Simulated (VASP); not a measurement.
A convergence study with VASP on Lu (hcp): a few settings are varied, all else stays as given below, so the limit is that of these other settings. The cell's lengths are 1 % over those of the tabulated start and one atom is moved, so it is off equilibrium.

```yaml
crystal:
  lattice:
    - [1.76750, -3.06140, 0.00000]
    - [1.76750, 3.06140, 0.00000]
    - [0.00000, 0.00000, 5.60550]
  atoms:
    - { symbol: Lu, position: [0.33333, 0.66667, 0.25000] }
    - { symbol: Lu, position: [0.68381, 0.35048, 0.75000] }
```

All values below come from PBE GGA, VASP's PBE PAW potentials (set 64) (plane waves; VASP). The last row used: 550 eV cut-off, 10×10×6 Γ-centred mesh, first-order Methfessel-Paxton smearing of 0.10 eV, potentials Lu_3.

| setting | E (eV/atom) | pressure (GPa) | largest force (eV/Å) | electronic steps |
|---|---|---|---|---|
| ALGO = Normal, EDIFF = 1E-2 | -4.4462 | -0.43 | 0.100 | 7 |
| ALGO = Normal, EDIFF = 1E-3 | -4.4466 | -1.17 | 0.099 | 8 |
| ALGO = Normal, EDIFF = 1E-4 | -4.4466 | -1.45 | 0.099 | 9 |
| ALGO = Normal, EDIFF = 1E-5 | -4.4466 | -1.45 | 0.100 | 10 |
| ALGO = Normal, EDIFF = 1E-6 | -4.4466 | -1.45 | 0.100 | 11 |
| ALGO = Normal, EDIFF = 1E-7 | -4.4466 | -1.46 | 0.100 | 13 |
| ALGO = Normal, EDIFF = 1E-8 | -4.4466 | -1.46 | 0.100 | 14 |
| ALGO = Normal, EDIFF = 1E-9 | -4.4466 | -1.46 | 0.100 | 16 |
| ALGO = Fast, EDIFF = 1E-2 | -4.4397 | -4.71 | 0.109 | 7 |
| ALGO = Fast, EDIFF = 1E-3 | -4.4467 | -0.69 | 0.100 | 9 |
| ALGO = Fast, EDIFF = 1E-4 | -4.4466 | -1.35 | 0.098 | 12 |
| ALGO = Fast, EDIFF = 1E-5 | -4.4466 | -1.50 | 0.099 | 13 |
| ALGO = Fast, EDIFF = 1E-6 | -4.4466 | -1.46 | 0.100 | 16 |
| ALGO = Fast, EDIFF = 1E-7 | -4.4466 | -1.47 | 0.100 | 20 |
| ALGO = Fast, EDIFF = 1E-8 | -4.4466 | -1.46 | 0.100 | 22 |
| ALGO = Fast, EDIFF = 1E-9 | -4.4466 | -1.46 | 0.100 | 24 |
| ALGO = All, EDIFF = 1E-3 | -4.4462 | -1.24 | 0.097 | 13 |
| ALGO = All, EDIFF = 1E-4 | -4.4465 | -1.38 | 0.130 | 16 |
| ALGO = All, EDIFF = 1E-5 | -4.4466 | -1.48 | 0.108 | 22 |
| ALGO = All, EDIFF = 1E-6 | -4.4466 | -1.46 | 0.098 | 28 |
| ALGO = All, EDIFF = 1E-7 | -4.4466 | -1.46 | 0.099 | 35 |
| ALGO = All, EDIFF = 1E-8 | -4.4466 | -1.46 | 0.099 | 36 |
| ALGO = All, EDIFF = 1E-9 | -4.4466 | -1.46 | 0.099 | 37 |

Left out are rungs that failed or repeat a setting and relaxations that didn't move; long series are thinned to 24 rows.

The compound is Lu in the hcp structure. The cell was not relaxed at this level, it is distorted from the ideal structure.
